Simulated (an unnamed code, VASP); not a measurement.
# ZrSeS (1T-ZrSSe 3 layers, AA) in two plane-wave programs, part 2 of 2

Wanted: the spread between two codes on one cell, functional and k mesh. Of the first pair: The structure shown is the start of the unnamed-code relaxation below; VASP solves that cell, so the two are compared at the walk's first step.

VASP 6.6.1 and the unnamed code.

So far: Starting point; the unnamed code: relaxation, PBE with D3(BJ).

## Step 3: VASP: single point, PBE with D3(BJ), start cell, pair 1

Level of this step: PBE with D3(BJ); plane waves and PAW (Se, Zr_sv, S) (VASP).

The same cell, functional, mesh and smearing now go to VASP, with its own data sets.

Lines of VASP's logs that name or quote its potential files are left out.

Contents of INCAR:

```
SYSTEM = ZrSeS
PREC = Accurate
ENCUT = 400
EDIFF = 1E-06
NELM = 120
ISMEAR = -1
SIGMA = 0.05
LREAL = .FALSE.
ALGO = Normal
GGA = PE
IVDW = 12
NBANDS = 45
LASPH = .TRUE.
LORBIT = 11
LWAVE = .FALSE.
LCHARG = .FALSE.
ISIF = 2
LDIPOL = .TRUE.
IDIPOL = 3
DIPOL = 0.5 0.5 0.501
LVHAR = .TRUE.
GGA_COMPAT = .FALSE.
EFERMI = MIDGAP
NELMDL = -8
KPAR = 2
```

Contents of POSCAR:

```
ZrSeS
1.0
    3.7400000000      0.0000000000      0.0000000000
   -1.8700000000      3.2389350000      0.0000000000
    0.0000000000      0.0000000000     63.0067730000
Se Zr S
3 3 3
Direct
    0.6666666667      0.3333333333      0.3729757752
    0.6666666667      0.3333333333      0.4737944284
    0.6666666667      0.3333333333      0.5746130817
    0.0000000000      0.0000000000      0.4011422867
    0.0000000000      0.0000000000      0.5019609241
    0.0000000000      0.0000000000      0.6027795774
    0.3333333333      0.6666666667      0.4253869342
    0.3333333333      0.6666666667      0.5262055875
    0.3333333333      0.6666666667      0.6270242248
```

Contents of KPOINTS:

```
Automatic mesh
0
Gamma
12 12 1
0 0 0
```

Potentials, in the order of the species: Se, Zr_sv and S (PBE family, release 64).

Command:

```
mpirun -np 2 vasp_std
```

Numbers of over 12 decimals in the logs are rounded to 6 here.

The program printed:

```text
[banner, memory and clock lines left out]
running    2 mpi-ranks, on    1 nodes
 distrk:  each k-point on    1 cores,    2 groups
 distr:  one band on    1 cores,    1 groups

 POSCAR found type information on POSCAR SeZrS
 POSCAR found :  3 types and       9 ions
 LDA part: xc-table for (Slater+PW92), standard interpolation
|                                                                             |
|           W    W    AA    RRRRR   N    N  II  N    N   GGGG   !!!           |
|           W    W   A  A   R    R  NN   N  II  NN   N  G    G  !!!           |
|           W    W  A    A  R    R  N N  N  II  N N  N  G       !!!           |
|           W WW W  AAAAAA  RRRRR   N  N N  II  N  N N  G  GGG   !            |
|           WW  WW  A    A  R   R   N   NN  II  N   NN  G    G                |
|           W    W  A    A  R    R  N    N  II  N    N   GGGG   !!!           |
|                                                                             |
|     One of the lattice vectors is very long (>50 A), but AMIN is rather     |
|     large. This can spoil convergence since charge sloshing might occur     |
|     along the long lattice vector. If problems with convergence are         |
|     observed, try to decrease AMIN to a smaller value (e.g. 0.01).          |
|     Note: This warning only applies if the self-consistency cycle is        |
|     used.                                                                   |
|                                                                             |

 POSCAR, INCAR and KPOINTS ok, starting setup
 FFT: planning ... GRIDC
 FFT: planning ... GRID_SOFT
 FFT: planning ... GRID
 WAVECAR not read
 entering main loop
       N       E                     dE             d eps       ncg     rms          rms(c)
DAV:   1     0.581405183460E+03    0.58141E+03   -0.26950E+04  2150   0.100E+03
DAV:   2     0.120470012989E+02   -0.56936E+03   -0.56136E+03  2365   0.270E+02
DAV:   3    -0.623935967817E+02   -0.74441E+02   -0.73989E+02  2284   0.873E+01
DAV:   4    -0.670939385700E+02   -0.47003E+01   -0.46865E+01  2876   0.223E+01
DAV:   5    -0.672727717159E+02   -0.17883E+00   -0.17875E+00  2511   0.368E+00
DAV:   6    -0.672779881848E+02   -0.52165E-02   -0.52159E-02  2676   0.655E-01
DAV:   7    -0.672781850261E+02   -0.19684E-03   -0.19684E-03  2623   0.124E-01
DAV:   8    -0.672781944010E+02   -0.93749E-05   -0.93745E-05  2631   0.246E-02    0.211E+01
DAV:   9    -0.611677494249E+02    0.61104E+01   -0.27196E+01  1882   0.174E+01    0.108E+01
DAV:  10    -0.610790955786E+02    0.88654E-01   -0.42672E+00  2360   0.769E+00    0.435E+00
DAV:  11    -0.686913661557E+02   -0.76123E+01   -0.22945E+01  2565   0.143E+01    0.131E+01
DAV:  12    -0.612119989338E+02    0.74794E+01   -0.13537E+02  2695   0.113E+01    0.194E+00
DAV:  13    -0.612262188996E+02   -0.14220E-01   -0.16491E+00  2269   0.375E+00    0.184E+00
DAV:  14    -0.611926079076E+02    0.33611E-01   -0.24931E-01  2223   0.213E+00    0.118E+00
[...]
DAV:  29    -0.610049737140E+02   -0.39155E-04   -0.39055E-04  1743   0.580E-02    0.304E-02
DAV:  30    -0.610049881158E+02   -0.14402E-04   -0.22148E-05  2276   0.152E-02    0.284E-02
DAV:  31    -0.610049743586E+02    0.13757E-04   -0.32063E-06  1618   0.986E-03    0.267E-02
DAV:  32    -0.610048948620E+02    0.79497E-04   -0.59212E-05  2596   0.636E-02    0.258E-02
DAV:  33    -0.610047981418E+02    0.96720E-04   -0.31166E-04  2300   0.145E-01    0.277E-02
DAV:  34    -0.610048029679E+02   -0.48261E-05   -0.11556E-04  1828   0.420E-02    0.304E-02
DAV:  35    -0.610048051529E+02   -0.21850E-05   -0.27772E-05  1834   0.155E-02    0.260E-02
DAV:  36    -0.610048060048E+02   -0.85186E-06   -0.20725E-06  1531   0.878E-03
   1 F= -.63791807E+02 E0= -.63790718E+02  d E =-.217883E-02
```

Parts of OUTCAR (step 3):

```text
ion  position               nearest neighbor table
   1  0.667  0.333  0.373-   4 2.80   4 2.80   4 2.80
   2  0.667  0.333  0.474-   5 2.79   5 2.79   5 2.79
   3  0.667  0.333  0.575-   6 2.79   6 2.79   6 2.79
   4  0.000  0.000  0.401-   7 2.64   7 2.64   7 2.64   1 2.80   1 2.80   1 2.80
   5  0.000  0.000  0.502-   8 2.65   8 2.65   8 2.65   2 2.79   2 2.79   2 2.79
   6  0.000  0.000  0.603-   9 2.64   9 2.64   9 2.64   3 2.79   3 2.79   3 2.79
   7  0.333  0.667  0.425-   4 2.64   4 2.64   4 2.64
   8  0.333  0.667  0.526-   5 2.65   5 2.65   5 2.65
   9  0.333  0.667  0.627-   6 2.64   6 2.64   6 2.64

  LATTYP: Found a hexagonal cell.
 ALAT       =     3.7400000000
 C/A-ratio  =    16.8467307487

 Subroutine GETGRP returns: Found  6 space group operations
 (whereof  6 operations were pure point group operations)

The static configuration has the point symmetry C_3v.

 Found     19 irreducible k-points:

   k-points           NKPTS =     19   k-points in BZ     NKDIM =     19   number of bands    NBANDS=     45

   dimension x,y,z NGX =    24 NGY =   24 NGZ =  420
   dimension x,y,z NGXF=    48 NGYF=   48 NGZF=  840

   ENCUT  =  400.0 eV  29.40 Ry    5.42 a.u.   6.10  6.10102.75*2*pi/ulx,y,z

   NELECT =      72.0000    total number of electrons

 k-points in reciprocal lattice and weights: Automatic mesh
   0.00000000  0.00000000  0.00000000       0.007
   0.08333333 -0.00000000  0.00000000       0.042
   0.16666667  0.00000000  0.00000000       0.042
   0.25000000  0.00000000  0.00000000       0.042
   0.33333333  0.00000000  0.00000000       0.042
   0.41666667 -0.00000000  0.00000000       0.042
   0.50000000  0.00000000  0.00000000       0.021
   0.08333333  0.08333333  0.00000000       0.042
   0.16666667  0.08333333  0.00000000       0.083
[...]
0.33333333  0.25000000  0.00000000       0.083
   0.33333333  0.33333333  0.00000000       0.014

 dipolmoment           0.000000      0.000000      0.010559 electrons x Angstroem

 average (electrostatic) potential at core
       1 -60.2446       2 -60.2483       3 -60.2091       4 -87.4761       5 -87.4402
       6 -87.4111       7 -93.8255       8 -93.7859       9 -93.7004

 E-fermi :  -2.6352

 k-point     1 :       0.0000    0.0000    0.0000
  band No.  band energies     occupation
    ...
     32      -2.8558      1.97606
     33      -2.7931      1.91846
     34      -2.7931      1.91846
     35      -2.7346      1.75944
     36      -2.7346      1.75944
     37      -1.6335      0.00000
     38      -1.6335      0.00000
     39      -1.6025      0.00000
     40      -1.6025      0.00000
     41      -1.5616      0.00000
    ...

 k-point     2 :       0.0833   -0.0000    0.0000
  band No.  band energies     occupation
    ...
     32      -3.2587      1.99999
     33      -3.2364      1.99999
     34      -3.0642      1.99962
     35      -2.9968      1.99856
     36      -2.9354      1.99508
     37      -1.6103      0.00000
     38      -1.5821      0.00000
     39      -1.5406      0.00000
     40      -1.4048      0.00000
     41      -1.3761      0.00000
    ...

 k-point     3 :       0.1667    0.0000    0.0000
  band No.  band energies     occupation
    ...
     32      -3.7007      2.00000
     33      -3.4084      2.00000
     34      -3.4010      2.00000
     35      -3.3369      2.00000
     36      -3.2732      1.99999
     37      -1.7766      0.00000
     38      -1.7381      0.00000
     39      -1.6952      0.00000
     40      -1.0015      0.00000
     41      -0.9733      0.00000
    ...

 Edisp (eV)   -2.78700

  Total      -8.88316    -8.88316   -14.64017     0.00000     0.00000     0.00000
  in kB     -18.64735   -18.64735   -30.73233     0.00000     0.00000     0.00000
  external pressure =      -22.68 kB  Pullay stress =        0.00 kB

  energy-cutoff  :      400.00
  volume of cell :      763.24
      direct lattice vectors                 reciprocal lattice vectors
     3.740000000  0.000000000  0.000000000     0.267379679  0.154371730  0.000000000
    -1.870000000  3.238935000  0.000000000     0.000000000  0.308743460  0.000000000
     0.000000000  0.000000000 63.006773000     0.000000000  0.000000000  0.015871310

 POSITION                                       TOTAL-FORCE (eV/Angst)
 -----------------------------------------------------------------------------------
      1.87000      1.07964     23.50000         0.000000      0.000000      1.377785
      1.87000      1.07964     29.85226        -0.000000     -0.000000      1.326650
      1.87000      1.07964     36.20452         0.000000     -0.000000      1.313858
      0.00000      0.00000     25.27468        -0.000000     -0.000000      0.037431
      0.00000      0.00000     31.62694        -0.000000     -0.000000     -0.009803
      0.00000      0.00000     37.97920        -0.000000     -0.000000     -0.028267
     -0.00000      2.15929     26.80226         0.000000      0.000000     -1.316339
     -0.00000      2.15929     33.15452         0.000000     -0.000000     -1.317458
     -0.00000      2.15929     39.50677        -0.000000      0.000000     -1.383857
 -----------------------------------------------------------------------------------
    total drift:                               -0.000000     -0.000000     -0.001933

  FREE ENERGIE OF THE ION-ELECTRON SYSTEM (eV)
  ---------------------------------------------------
  free  energy   TOTEN  =       -63.7918070607 eV

  energy  without entropy=      -63.7896282311  energy(sigma->0) =      -63.79071765

 vacuum level on the upper side and lower side of the slab         3.056         2.899

 total charge
# of ion       s       p       d       tot
------------------------------------------
    1        1.469   2.332   0.023   3.824
    2        1.470   2.329   0.024   3.823
    3        1.470   2.329   0.024   3.823
    4        2.160   5.999   1.374   9.533
    5        2.159   5.998   1.376   9.534
    6        2.160   5.999   1.372   9.531
    7        1.348   2.362   0.000   3.709
    8        1.348   2.361   0.000   3.709
    9        1.346   2.364   0.000   3.710
--------------------------------------------------
tot         14.929  32.073   4.194  51.196

[... 3 further parts left out ...]
```

## Step 4: Differences

Known differences besides the potentials themselves: the unnamed code cuts the interaction across the vacuum, VASP repeats the sheet with a dipole correction (LDIPOL); the data sets hold 102 valence electrons in the unnamed code (on its default PAW (the set named soft_2) files) and 72 in VASP; the cutoff is 420 eV in the unnamed code and 400 eV in VASP. Total energies have different zeros and are not compared.

Forces (eV/Å; atoms numbered as in POSCAR):

| atom | unnamed code x, y, z | VASP x, y, z |
| --- | --- | --- |
| Se1 | 0.000, 0.000, 1.389 | 0.000, 0.000, 1.378 |
| Se2 | 0.000, 0.000, 1.340 | 0.000, 0.000, 1.327 |
| Se3 | 0.000, 0.000, 1.326 | 0.000, 0.000, 1.314 |
| Zr4 | 0.000, 0.000, 0.034 | 0.000, 0.000, 0.037 |
| Zr5 | 0.000, 0.000, -0.015 | 0.000, 0.000, -0.010 |
| Zr6 | 0.000, 0.000, -0.032 | 0.000, 0.000, -0.028 |
| S7 | 0.000, 0.000, -1.325 | 0.000, 0.000, -1.316 |
| S8 | 0.000, 0.000, -1.324 | 0.000, 0.000, -1.317 |
| S9 | 0.000, 0.000, -1.393 | 0.000, 0.000, -1.384 |

The forces differ by 5.0 meV/Å r.m.s., which is 0.8 % of the r.m.s. force of 0.632 eV/Å (both taken over all components). VASP's last cycles still show a density residual of 3e-03, so its state may not be settled. Where the cell holds vacuum, a pressure given here is an average over it and none of the material.

## Step 5: unnamed code: relaxation, PBE with D3(BJ)

This run makes the geometry at which the two programs are then compared.

The structure compared here is the end of the unnamed-code relaxation.

This is the run of step 2 again, met here at its other cell.

## Step 6: VASP: single point, PBE with D3(BJ), relaxed cell, pair 2

The same cell, functional, mesh and smearing now go to VASP, with its own data sets.

INCAR is that of step 3.

Contents of POSCAR:

```
ZrSeS
1.0
    3.6906051496      0.0000000000      0.0000000000
   -1.8453025748      3.1961578149      0.0000000000
    0.0000000000      0.0000000000     63.0067733427
Se Zr S
3 3 3
Direct
    0.6666666667      0.3333333333      0.3820934922
    0.6666666667      0.3333333333      0.4758077504
    0.6666666667      0.3333333333      0.5694409412
    0.0000000000      0.0000000000      0.4083008761
    0.0000000000      0.0000000000      0.5019247428
    0.0000000000      0.0000000000      0.5955809153
    0.3333333333      0.6666666667      0.4305906156
    0.3333333333      0.6666666667      0.5242283751
    0.3333333333      0.6666666667      0.6179150794
```

KPOINTS is that of step 3.

Command:

```
mpirun -np 2 vasp_std
```

The program printed:

```text
[banner, memory and clock lines left out]
running    2 mpi-ranks, on    1 nodes
[...]
LDA part: xc-table for (Slater+PW92), standard interpolation
 [... a notice as in an earlier step ...]

 POSCAR, INCAR and KPOINTS ok, starting setup
[...]
entering main loop
       N       E                     dE             d eps       ncg     rms          rms(c)
DAV:   1     0.601174624238E+03    0.60117E+03   -0.27058E+04  2158   0.100E+03
DAV:   2     0.135028005881E+02   -0.58767E+03   -0.57906E+03  2389   0.274E+02
DAV:   3    -0.617437815226E+02   -0.75247E+02   -0.74714E+02  2279   0.890E+01
DAV:   4    -0.666528962213E+02   -0.49091E+01   -0.48914E+01  2892   0.224E+01
[...]
DAV:  26    -0.614226941128E+02   -0.31442E-04   -0.99858E-07  1219   0.275E-03    0.768E-04
DAV:  27    -0.614226977578E+02   -0.36449E-05   -0.12628E-07   935   0.128E-03    0.124E-03
DAV:  28    -0.614226985091E+02   -0.75136E-06   -0.17731E-08   855   0.489E-04
   1 F= -.64479733E+02 E0= -.64479574E+02  d E =-.316376E-03
```

Hardware: 2 MPI ranks of AMD EPYC 7R43 (Zen 3), shared host.

OUTCAR, selected parts (step 6):

```text
 Edisp (eV)   -3.05703

  Total      -0.03146    -0.03146    -0.01390     0.00000    -0.00000     0.00000
  in kB      -0.06783    -0.06783    -0.02997     0.00000    -0.00000     0.00000
  external pressure =       -0.06 kB  Pullay stress =        0.00 kB

 POSITION                                       TOTAL-FORCE (eV/Angst)
 -----------------------------------------------------------------------------------
      1.84530      1.06539     24.07448         0.000000     -0.000000     -0.016615
      1.84530      1.06539     29.97911         0.000000      0.000000     -0.016569
      1.84530      1.06539     35.87864         0.000000     -0.000000     -0.017843
      0.00000      0.00000     25.72572        -0.000000      0.000000      0.006048
      0.00000      0.00000     31.62466        -0.000000      0.000000      0.009048
      0.00000      0.00000     37.52563        -0.000000      0.000000      0.006805
     -0.00000      2.13077     27.13013        -0.000000      0.000000      0.011070
     -0.00000      2.13077     33.02994         0.000000      0.000000      0.008030
     -0.00000      2.13077     38.93284        -0.000000      0.000000      0.010025
 -----------------------------------------------------------------------------------
    total drift:                               -0.000000     -0.000000     -0.000146

  FREE ENERGIE OF THE ION-ELECTRON SYSTEM (eV)
  ---------------------------------------------------
  free  energy   TOTEN  =       -64.4797326463 eV

  energy  without entropy=      -64.4794162699  energy(sigma->0) =      -64.47957446

[... 1 part as in an earlier step ...]

[... 2 further parts left out ...]
[key lines of the parts left out:]
E-fermi :  -2.5019
```

## Step 7: Side by side

What differs besides the data sets and the points named for the pairs above, as far as they apply: the data sets hold 102 valence electrons in the unnamed code (on its default PAW (the set named soft_2) files) and 72 in VASP. Total energies have different zeros and are not compared.

Compared:

| quantity | unnamed code | VASP | difference |
| --- | --- | --- | --- |
| gap on the k mesh (eV) | 0.483 | 0.478 | +0.005 |

The largest component of a force difference here is 18 meV/Å. A gap on the mesh is an upper bound, since the band edges may lie between its points. Where the cell holds vacuum, a pressure given here is an average over it and none of the material.

## Step 8: Results

| Property | Result |
| --- | --- |
| r.m.s. force difference (single point, PBE with D3(BJ), start cell, pair 1) | 0.79 % of the r.m.s. force |
| difference in gap on the k mesh (single point, PBE with D3(BJ), relaxed cell, pair 2) | 0.0054 eV |
| r.m.s. force difference (single point, PBE with D3(BJ), relaxed cell, pair 2) | 7.4 meV/Å |

What this shows: The r.m.s. force difference is 7.4 meV/Å (single point, PBE with D3(BJ), relaxed cell, pair 2), within the 12 meV/Å picked in this series as the mark of a large difference. The data sets hold unlike numbers of valence electrons (102 in the unnamed code and 72 in VASP), so part of the differences may come from the potentials. How closely two codes agree says nothing of how well the functional describes the real material.

[Lines on the potential files, build, host, timing and source positions are cut from VASP's logs without a mark.]

[Logs are printed without paths, hosts, clocks, repeated set-up lines and the standing remarks that a program may print on its own settings, such as how far it seeks lower states.]

[Hosts, paths, dates, database ids (printed as entryN), source tags and the programs' standing remarks are cut or masked in the printed files.]

[VASP runs that did not converge can be left out without a line of their own.]
